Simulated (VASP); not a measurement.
# MnF2 with PBE + U: from relaxation to properties, part 3 of 13

Aim: relax MnF2 with PBE + U, compute its properties on that cell and hold them against experiment. The start is a cell from a database of measured crystal structures.

VASP 6.6.1, plane waves and PAW; the level of theory is named at each step.

So far, gap on the k-mesh (eV): step 2 (magnetic order: ferromagnetic) 2.75; step 3 (magnetic order: antiferromagnetic within the cell) 3.86.

### Step 4. Magnetic order: antiferromagnetic, q = (0, 0, 1/2)

Level of this step: PBE, DFT+U (Mn d 5 eV), spin-polarised from an antiferromagnetic start; plane waves and PAW (Mn_pv, F) (VASP).

System of this step: MnF2. The structure is tetragonal, space group P4_2/mnm (No. 136). The conventional cell has a = 4.874 Å, b = 4.874 Å, c = 3.311 Å, α = 90.00°, β = 90.00°, γ = 90.00°. Mn has 6 F at 2.10 to 2.13 Å nearest. F has 3 Mn at 2.10 to 2.13 Å nearest. Farther neighbours and most contacts between anions are not listed.

Next, a pattern with opposite moments, which needs a doubled cell; q is given in the reciprocal vectors of the primitive cell.

Contents of INCAR:

```
SYSTEM = MnF2
PREC = Accurate
ENCUT = 520
EDIFF = 1E-06
NELM = 100
ISMEAR = 0
SIGMA = 0.05
LREAL = .FALSE.
ALGO = Normal
GGA = PE
NBANDS = 72
ISPIN = 2
MAGMOM = 4 -4 4 -4 0 0 0 0 0 0 0 0
LDAU = .TRUE.
LDAUTYPE = 2
LDAUL = 2 -1
LDAUU = 5 0
LDAUJ = 0 0
LDAUPRINT = 1
LASPH = .TRUE.
LMAXMIX = 4
LORBIT = 11
LWAVE = .FALSE.
LCHARG = .FALSE.
KPAR = 8
ISIF = 2
```

Contents of POSCAR:

```
MnF2
1.0
    4.8738000000      0.0000000000      0.0000000000
    0.0000000000      4.8738000000      0.0000000000
    0.0000000000      0.0000000000      6.6214000000
Mn F
4 8
Direct
    0.0000000000      0.0000000000      0.0000000000
    0.0000000000      0.0000000000      0.5000000000
    0.5000000000      0.5000000000      0.2500000000
    0.5000000000      0.5000000000      0.7500000000
    0.3053000000      0.3053000000      0.0000000000
    0.3053000000      0.3053000000      0.5000000000
    0.1947000000      0.8053000000      0.2500000000
    0.1947000000      0.8053000000      0.7500000000
    0.6947000000      0.6947000000      0.0000000000
    0.6947000000      0.6947000000      0.5000000000
    0.8053000000      0.1947000000      0.2500000000
    0.8053000000      0.1947000000      0.7500000000
```

Contents of KPOINTS:

```
Automatic mesh
0
Gamma
5 5 4
0 0 0
```

PAW data sets: Mn_pv and F (PBE family, release 64).

The run is started by

```
$ mpirun -np 8 vasp_std
```

What it wrote:

```text
[banner, memory and clock lines left out]
running    8 mpi-ranks, on    1 nodes
 distrk:  each k-point on    1 cores,    8 groups
 distr:  one band on    1 cores,    1 groups

 POSCAR found type information on POSCAR MnF
 POSCAR found :  2 types and      12 ions
 [... a notice as in an earlier step ...]

 LDA part: xc-table for (Slater+PW92), standard interpolation
 POSCAR, INCAR and KPOINTS ok, starting setup
 FFT: planning ... GRIDC
 FFT: planning ... GRID_SOFT
 FFT: planning ... GRID
 WAVECAR not read
 entering main loop
       N       E                     dE             d eps       ncg     rms          rms(c)
DAV:   1     0.152603586048E+04    0.15260E+04   -0.59355E+04  5296   0.171E+03
DAV:   2     0.102816860907E+03   -0.14232E+04   -0.13072E+04  5376   0.518E+02
DAV:   3    -0.675496977194E+02   -0.17037E+03   -0.16730E+03  5608   0.193E+02
DAV:   4    -0.722923906146E+02   -0.47427E+01   -0.47236E+01  5776   0.341E+01
DAV:   5    -0.723518759296E+02   -0.59485E-01   -0.59472E-01  5632   0.422E+00    0.321E+01
DAV:   6    -0.717237495709E+02    0.62813E+00   -0.46092E+01  6096   0.370E+01    0.238E+01
DAV:   7    -0.743292279032E+02   -0.26055E+01   -0.51786E+00  5584   0.185E+01    0.142E+01
DAV:   8    -0.730919605865E+02    0.12373E+01   -0.11302E+00  6448   0.961E+00    0.112E+01
DAV:   9    -0.749774945209E+02   -0.18855E+01   -0.27615E-01  5624   0.547E+00    0.121E+00
DAV:  10    -0.750072400864E+02   -0.29746E-01   -0.97434E-02  5904   0.155E+00    0.574E-01
DAV:  11    -0.750082364684E+02   -0.99638E-03   -0.61510E-03  5616   0.500E-01    0.318E-01
DAV:  12    -0.750085633793E+02   -0.32691E-03   -0.37897E-03  5664   0.490E-01    0.213E-01
DAV:  13    -0.750088157820E+02   -0.25240E-03   -0.88956E-04  5728   0.144E-01    0.748E-02
DAV:  14    -0.750088028704E+02    0.12912E-04   -0.13368E-04  5672   0.740E-02    0.590E-02
DAV:  15    -0.750088126426E+02   -0.97721E-05   -0.22655E-05  5496   0.225E-02    0.208E-02
DAV:  16    -0.750088139242E+02   -0.12816E-05   -0.27986E-06  4872   0.149E-02    0.218E-03
DAV:  17    -0.750088148775E+02   -0.95333E-06   -0.10627E-06  3632   0.504E-03
   1 F= -.75008815E+02 E0= -.75008815E+02  d E =-.978444E-21  mag=     0.0000
```

Elapsed: 37 s, on 8 MPI ranks of AMD EPYC 9R45, shared host; peak memory 3.7 GiB; 4.8 min of CPU time.

Parts of OUTCAR (step 4):

```text
  LATTYP: Found a simple tetragonal cell.
 ALAT       =     4.8738000000
 C/A-ratio  =     1.3585703147

 Found     18 irreducible k-points:

   k-points           NKPTS =     18   k-points in BZ     NKDIM =     18   number of bands    NBANDS=     72

   dimension x,y,z NGX =    36 NGY =   36 NGZ =   50
   dimension x,y,z NGXF=    72 NGYF=   72 NGZF=  100

   ENCUT  =  520.0 eV  38.22 Ry    6.18 a.u.   9.06  9.06 12.31*2*pi/ulx,y,z

   NELECT =     108.0000    total number of electrons

atom =   1  type =  1  l = 2

 onsite density matrix

spin component  1

  0.9728  0.0000 -0.0192 -0.0000 -0.0000
  0.0000  0.9679  0.0000 -0.0166 -0.0000
 -0.0192  0.0000  0.9627 -0.0000  0.0000
 -0.0000 -0.0166 -0.0000  0.9679 -0.0000
 -0.0000 -0.0000  0.0000 -0.0000  0.9511

spin component  2

  0.0420 -0.0000 -0.0232  0.0000 -0.0000
 -0.0000  0.0340 -0.0000 -0.0204 -0.0000
 -0.0232 -0.0000  0.0283  0.0000 -0.0000
  0.0000 -0.0204  0.0000  0.0340  0.0000
 -0.0000 -0.0000 -0.0000  0.0000  0.0123

 occupancies and eigenvectors

  o =  0.0110  v =  0.0000  0.0000  0.0000  0.0000  0.0000  0.5984  0.0000  0.8012  0.0000  0.0000      0.0000  0.0000  0.0000  0.0000  0.0000  0.0000  0.0000  0.0000  0.0000  0.0000
  o =  0.0123  v =  0.0000  0.0000  0.0000  0.0000  0.0000  0.0000 -0.0000  0.0000  0.0000 -1.0000      0.0000  0.0000  0.0000  0.0000  0.0000  0.0000  0.0000  0.0000  0.0000  0.0000
  o =  0.0136  v =  0.0000  0.0000  0.0000  0.0000  0.0000  0.0000 -0.7071  0.0000 -0.7071  0.0000      0.0000  0.0000  0.0000  0.0000  0.0000  0.0000  0.0000  0.0000  0.0000  0.0000
  o =  0.0543  v =  0.0000  0.0000  0.0000  0.0000  0.0000 -0.0000  0.7071  0.0000 -0.7071 -0.0000      0.0000  0.0000  0.0000  0.0000  0.0000  0.0000  0.0000  0.0000  0.0000  0.0000
  o =  0.0593  v =  0.0000  0.0000  0.0000  0.0000  0.0000 -0.8012 -0.0000  0.5984  0.0000 -0.0000      0.0000  0.0000  0.0000  0.0000  0.0000  0.0000  0.0000  0.0000  0.0000  0.0000
  o =  0.9479  v = -0.6103  0.0000 -0.7921 -0.0000  0.0000  0.0000  0.0000  0.0000  0.0000  0.0000      0.0000  0.0000  0.0000  0.0000  0.0000  0.0000  0.0000  0.0000  0.0000  0.0000
  o =  0.9511  v = -0.0000 -0.0000 -0.0000 -0.0000 -1.0000  0.0000  0.0000  0.0000  0.0000  0.0000      0.0000  0.0000  0.0000  0.0000  0.0000  0.0000  0.0000  0.0000  0.0000  0.0000
  o =  0.9513  v =  0.0000 -0.7071  0.0000 -0.7071  0.0000  0.0000  0.0000  0.0000  0.0000  0.0000      0.0000  0.0000  0.0000  0.0000  0.0000  0.0000  0.0000  0.0000  0.0000  0.0000
  o =  0.9845  v =  0.0000 -0.7071 -0.0000  0.7071  0.0000  0.0000  0.0000  0.0000  0.0000  0.0000      0.0000  0.0000  0.0000  0.0000  0.0000  0.0000  0.0000  0.0000  0.0000  0.0000
  o =  0.9876  v = -0.7921  0.0000  0.6103  0.0000  0.0000  0.0000  0.0000  0.0000  0.0000  0.0000      0.0000  0.0000  0.0000  0.0000  0.0000  0.0000  0.0000  0.0000  0.0000  0.0000

atom =   2  type =  1  l = 2

 onsite density matrix

spin component  1

  0.0420 -0.0000 -0.0232  0.0000  0.0000
 -0.0000  0.0340 -0.0000 -0.0204 -0.0000
 -0.0232 -0.0000  0.0283  0.0000 -0.0000
  0.0000 -0.0204  0.0000  0.0340 -0.0000
  0.0000 -0.0000 -0.0000 -0.0000  0.0123

spin component  2

  0.9728  0.0000 -0.0192 -0.0000 -0.0000
  0.0000  0.9679  0.0000 -0.0166 -0.0000
 -0.0192  0.0000  0.9627 -0.0000 -0.0000
 -0.0000 -0.0166 -0.0000  0.9679  0.0000
 -0.0000 -0.0000 -0.0000  0.0000  0.9511

 occupancies and eigenvectors

  o =  0.0110  v =  0.5984  0.0000  0.8012 -0.0000  0.0000  0.0000  0.0000  0.0000  0.0000  0.0000      0.0000  0.0000  0.0000  0.0000  0.0000  0.0000  0.0000  0.0000  0.0000  0.0000
  o =  0.0123  v =  0.0000 -0.0000  0.0000 -0.0000 -1.0000  0.0000  0.0000  0.0000  0.0000  0.0000      0.0000  0.0000  0.0000  0.0000  0.0000  0.0000  0.0000  0.0000  0.0000  0.0000
  o =  0.0136  v =  0.0000 -0.7071 -0.0000 -0.7071  0.0000  0.0000  0.0000  0.0000  0.0000  0.0000      0.0000  0.0000  0.0000  0.0000  0.0000  0.0000  0.0000  0.0000  0.0000  0.0000
  o =  0.0543  v =  0.0000  0.7071 -0.0000 -0.7071 -0.0000  0.0000  0.0000  0.0000  0.0000  0.0000      0.0000  0.0000  0.0000  0.0000  0.0000  0.0000  0.0000  0.0000  0.0000  0.0000
  o =  0.0593  v = -0.8012 -0.0000  0.5984 -0.0000 -0.0000  0.0000  0.0000  0.0000  0.0000  0.0000      0.0000  0.0000  0.0000  0.0000  0.0000  0.0000  0.0000  0.0000  0.0000  0.0000
  o =  0.9479  v =  0.0000  0.0000  0.0000  0.0000  0.0000 -0.6103  0.0000 -0.7921 -0.0000 -0.0000      0.0000  0.0000  0.0000  0.0000  0.0000  0.0000  0.0000  0.0000  0.0000  0.0000
  o =  0.9511  v =  0.0000  0.0000  0.0000  0.0000  0.0000  0.0000  0.0000 -0.0000 -0.0000  1.0000      0.0000  0.0000  0.0000  0.0000  0.0000  0.0000  0.0000  0.0000  0.0000  0.0000
  o =  0.9513  v =  0.0000  0.0000  0.0000  0.0000  0.0000  0.0000 -0.7071  0.0000 -0.7071  0.0000      0.0000  0.0000  0.0000  0.0000  0.0000  0.0000  0.0000  0.0000  0.0000  0.0000
  o =  0.9845  v =  0.0000  0.0000  0.0000  0.0000  0.0000  0.0000  0.7071  0.0000 -0.7071 -0.0000      0.0000  0.0000  0.0000  0.0000  0.0000  0.0000  0.0000  0.0000  0.0000  0.0000
  o =  0.9876  v =  0.0000  0.0000  0.0000  0.0000  0.0000 -0.7921  0.0000  0.6103  0.0000  0.0000      0.0000  0.0000  0.0000  0.0000  0.0000  0.0000  0.0000  0.0000  0.0000  0.0000

atom =   3  type =  1  l = 2

 onsite density matrix

spin component  1

  0.9728  0.0000  0.0192  0.0000 -0.0000
[...]
o =  0.9479  v =  0.0000  0.0000  0.0000  0.0000  0.0000 -0.6103  0.0000  0.7921  0.0000 -0.0000      0.0000  0.0000  0.0000  0.0000  0.0000  0.0000  0.0000  0.0000  0.0000  0.0000
  o =  0.9511  v =  0.0000  0.0000  0.0000  0.0000  0.0000  0.0000 -0.0000 -0.0000 -0.0000 -1.0000      0.0000  0.0000  0.0000  0.0000  0.0000  0.0000  0.0000  0.0000  0.0000  0.0000
  o =  0.9513  v =  0.0000  0.0000  0.0000  0.0000  0.0000  0.0000  0.7071  0.0000 -0.7071 -0.0000      0.0000  0.0000  0.0000  0.0000  0.0000  0.0000  0.0000  0.0000  0.0000  0.0000
  o =  0.9845  v =  0.0000  0.0000  0.0000  0.0000  0.0000  0.0000 -0.7071  0.0000 -0.7071  0.0000      0.0000  0.0000  0.0000  0.0000  0.0000  0.0000  0.0000  0.0000  0.0000  0.0000
  o =  0.9876  v =  0.0000  0.0000  0.0000  0.0000  0.0000 -0.7921  0.0000 -0.6103 -0.0000  0.0000      0.0000  0.0000  0.0000  0.0000  0.0000  0.0000  0.0000  0.0000  0.0000  0.0000

 E-fermi :   1.6265

 spin component 1
 k-point     1 :       0.0000    0.0000    0.0000
  band No.  band energies     occupation
    ...
     50      -0.1657      1.00000
     51       0.0993      1.00000
     52       0.8428      1.00000
     53       0.8428      1.00000
     54       1.1197      1.00000
     55       4.9923      0.00000
     56       7.4828      0.00000
     57       7.7914      0.00000
     58       7.8116      0.00000
     59       7.8613      0.00000
    ...

 k-point     2 :       0.2000    0.0000    0.0000
  band No.  band energies     occupation
    ...
     50      -0.1633      1.00000
     51       0.2097      1.00000
     52       0.7007      1.00000
     53       0.9225      1.00000
     54       1.2440      1.00000
     55       5.4456      0.00000
     56       7.5420      0.00000
     57       7.7483      0.00000
     58       7.8151      0.00000
     59       7.8192      0.00000
    ...

 k-point     3 :       0.4000    0.0000    0.0000
  band No.  band energies     occupation
    ...
     50      -0.1664      1.00000
     51       0.3604      1.00000
     52       0.5100      1.00000
     53       1.1454      1.00000
     54       1.3008      1.00000
     55       6.5492      0.00000
     56       7.5608      0.00000
     57       7.7070      0.00000
     58       7.7746      0.00000
     59       7.8290      0.00000
    ...

 k-point     4 :       0.2000    0.2000    0.0000
  band No.  band energies     occupation
    ...
     50      -0.1780      1.00000
     51       0.2458      1.00000
     52       0.7259      1.00000
     53       0.8382      1.00000
     54       1.2915      1.00000
     55       5.8487      0.00000
     56       7.5830      0.00000
     57       7.7430      0.00000
     58       7.7833      0.00000
     59       7.8485      0.00000
    ...

  Total        4.6690620      4.6690620      5.2457254      0.0000000      0.0000000      0.0000000
  in kB       47.5614398     47.5614398     53.4356263      0.0000000      0.0000000      0.0000000
  external PRESSURE =      49.5195020 kB  Pullay stress =       0.0000000 kB

  energy-cutoff  :      520.00
  volume of cell :      157.28
      direct lattice vectors                 reciprocal lattice vectors
     4.873800000  0.000000000  0.000000000     0.205178711  0.000000000  0.000000000
     0.000000000  4.873800000  0.000000000     0.000000000  0.205178711  0.000000000
     0.000000000  0.000000000  6.621400000     0.000000000  0.000000000  0.151025463

 POSITION                                       TOTAL-FORCE (eV/Angst)
 -----------------------------------------------------------------------------------
      0.00000      0.00000      0.00000         0.000000      0.000000     -0.017728
      0.00000      0.00000      3.31070         0.000000      0.000000     -0.017728
      2.43690      2.43690      1.65535         0.000000      0.000000      0.017728
      2.43690      2.43690      4.96605         0.000000      0.000000      0.017728
      1.48797      1.48797      0.00000        -0.048439     -0.048439     -0.013614
      1.48797      1.48797      3.31070        -0.048439     -0.048439     -0.013614
      0.94893      3.92487      1.65535         0.048439     -0.048439      0.013614
      0.94893      3.92487      4.96605         0.048439     -0.048439      0.013614
      3.38583      3.38583      0.00000         0.048439      0.048439     -0.013614
      3.38583      3.38583      3.31070         0.048439      0.048439     -0.013614
      3.92487      0.94893      1.65535        -0.048439      0.048439      0.013614
      3.92487      0.94893      4.96605        -0.048439      0.048439      0.013614
 -----------------------------------------------------------------------------------
    total drift:                               -0.000000      0.000000     -0.000000

  FREE ENERGIE OF THE ION-ELECTRON SYSTEM (eV)
  ---------------------------------------------------
  free  energy   TOTEN  =       -75.0088148775 eV

  energy  without entropy=      -75.0088148775  energy(sigma->0) =      -75.00881488

 total charge
# of ion       s       p       d       tot
------------------------------------------
    1        0.164   6.147   4.954  11.265
    2        0.164   6.147   4.954  11.265
    3        0.164   6.147   4.954  11.265
    4        0.164   6.147   4.954  11.265
    5        1.734   4.381   0.000   6.115
    6        1.734   4.381   0.000   6.115
    7        1.734   4.381   0.000   6.115
    8        1.734   4.381   0.000   6.115
    9        1.734   4.381   0.000   6.115
   10        1.734   4.381   0.000   6.115
   11        1.734   4.381   0.000   6.115
   12        1.734   4.381   0.000   6.115
--------------------------------------------------
tot         14.525  59.641  19.817  93.983

 magnetization (x)
# of ion       s       p       d       tot
------------------------------------------
    1        0.020   0.019   4.662   4.701
    2       -0.020  -0.019  -4.662  -4.701
    3        0.020   0.019   4.662   4.701
    4       -0.020  -0.019  -4.662  -4.701
    5        0.002   0.014   0.000   0.016
    6       -0.002  -0.014   0.000  -0.016
    7        0.002   0.014   0.000   0.016
    8       -0.002  -0.014   0.000  -0.016
    9        0.002   0.014   0.000   0.016
   10       -0.002  -0.014   0.000  -0.016
   11        0.002   0.014   0.000   0.016
   12       -0.002  -0.014   0.000  -0.016
--------------------------------------------------
tot          0.000   0.000   0.000   0.000

[... 2 parts as in an earlier step ...]

[... 6 further parts left out ...]
```

At this level the cell is under a pressure of 5.0 GPa, so at these settings it is away from equilibrium.

Numbers from this step:

- electronic steps: 17
- electrons: 108
- bands: 72
- irreducible k points: 18
- symmetry operations: 8
- free energy (TOTEN): -75.0088 eV
- Fermi energy: 1.627 eV
- pressure: 4.952 GPa
- valence top at k: 0.4, 0, 0
- gap on the k-mesh: 3.692 eV
- least direct gap on the k-mesh: 3.873 eV

Spin moment in the PAW sphere by atom:

```csv
atom,spin moment in the PAW sphere (μB)
Mn1,4.70
Mn2,-4.70
Mn3,4.70
Mn4,-4.70
F5,0.02
F6,-0.02
F7,0.02
F8,-0.02
F9,0.02
F10,-0.02
F11,0.02
F12,-0.02
```

The energy lies -2.7 meV an atom from the first pattern. The run ends antiferromagnetic with a largest moment of 4.70 μB, and the mesh shows a gap of 3.69 eV.

(Part 3 of 13 ends here.)

[Lines on the potential files, build, host, timing and source positions are cut from VASP's logs without a mark.]

[Logs are printed without paths, hosts, clocks, repeated set-up lines and the standing remarks that a program may print on its own settings, such as how far it seeks lower states.]

[Hosts, paths, dates, database ids (printed as entryN), source tags and the programs' standing remarks are cut or masked in the printed files.]

[A measured line is paired with the nearest computed mode of its activity, which favours agreement.]

[In band tables of VASP the shares of atoms and orbitals are scaled to a sum of 1 inside the atoms' spheres.]
